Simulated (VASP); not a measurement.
Relaxed, unreconstructed slabs of Os (hcp). Method: PBE GGA, VASP's PBE PAW potentials (set 64) (plane waves; VASP).

Slab and bulk use different k-meshes, so the surface energy is good to a few per cent at best.

Task: Order the faces (001) [8 atoms], (100) [12 atoms] by surface energy, lowest first.

Result: (001) [8 atoms] (2.95 J/m²), (100) [12 atoms] (3.46 J/m²)

Task: And what are their work functions?

Result: (001) [8 atoms] 5.16 eV, (100) [12 atoms] 5.16 eV.

Runs of the series that failed, ran out of time, didn't relax or are held back are left out, and each face is given by its thickest slab.

The cell is a thin slab with vacuum, built from Os (hcp).
